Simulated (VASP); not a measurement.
Level of theory: PBE GGA, VASP's PBE PAW potentials (set 64) (plane waves; VASP).

A VASP calculation is set up with these files.

INCAR:
```
GGA = PE   # PBE
LWAVE = F
SIGMA = 0.05   # width (eV)
LDIPOL = T
DIPOL = 0.5 0.5 0.5
LASPH = T   # aspherical one-centre terms
SYSTEM = MgS(110) slab
IDIPOL = 3
LCHARG = F
LREAL = F   # projection in real space or not
ENCUT = 400   # plane-wave cut-off (eV)
LORBIT = 11
NELM = 100
NELMIN = 4
ALGO = Normal   # blocked Davidson
LVHAR = T
EDIFF = 1E-6   # SCF stop (eV)
ISMEAR = 0   # Gaussian
PREC = Normal
```

File KPOINTS:
```
Automatic mesh
0
Gamma
6 4 1
0 0 0
```

POSCAR:
```
MgS(110) slab
29.8370370
  0.1237706045   0.0000000000   0.0000000000
  0.0000000000   0.1750380799   0.0000000000
  0.0000000000   0.0000000000   0.9999999899
Mg S
8 8
Direct
  0.0000000000   0.0000000000   0.2921090980
  0.5000000000   0.5000000000   0.3384150339
  0.0000000000   0.0000000000   0.4102128908
  0.5000000000   0.5000000000   0.4667557459
  0.0000000000   0.0000000000   0.5332442541
  0.5000000000   0.5000000000   0.5897871092
  0.0000000000   0.0000000000   0.6615849661
  0.5000000000   0.5000000000   0.7078909020
  0.5000000000   0.0000000000   0.3460512543
  0.0000000000   0.5000000000   0.2807863489
  0.5000000000   0.0000000000   0.4697940220
  0.0000000000   0.5000000000   0.4061813158
  0.5000000000   0.0000000000   0.5938186842
  0.0000000000   0.5000000000   0.5302059780
  0.5000000000   0.0000000000   0.7192136511
  0.0000000000   0.5000000000   0.6539487457
```

POTCAR, in this order: Mg S (PBE.64 set). Program: vasp_std. Read from the step before: WAVECAR.

Q: What does the run give for the energy per atom (σ→0), band gap (on the k-mesh)?

A: 
```yaml
energy per atom (σ→0): -4.116 eV/atom
band gap (on the k-mesh): 1.77 eV
```

OSZICAR:
```
       N       E                     dE             d eps       ncg     rms          rms(c)
DAV:   1    -0.658530375200E+02   -0.65853E+02   -0.64803E-05  1111   0.328E-02    0.138E-02
DAV:   2    -0.658530341014E+02    0.34186E-05   -0.16985E-05  1131   0.181E-02    0.905E-03
DAV:   3    -0.658530334067E+02    0.69470E-06   -0.41840E-06  1054   0.733E-03    0.601E-03
DAV:   4    -0.658530333589E+02    0.47749E-07   -0.84023E-07   674   0.380E-03
   1 F= -.65853033E+02 E0= -.65853033E+02  d E =-.376888E-15
```

The cell is a thin slab with vacuum, built from MgS (rock salt): (110) face.
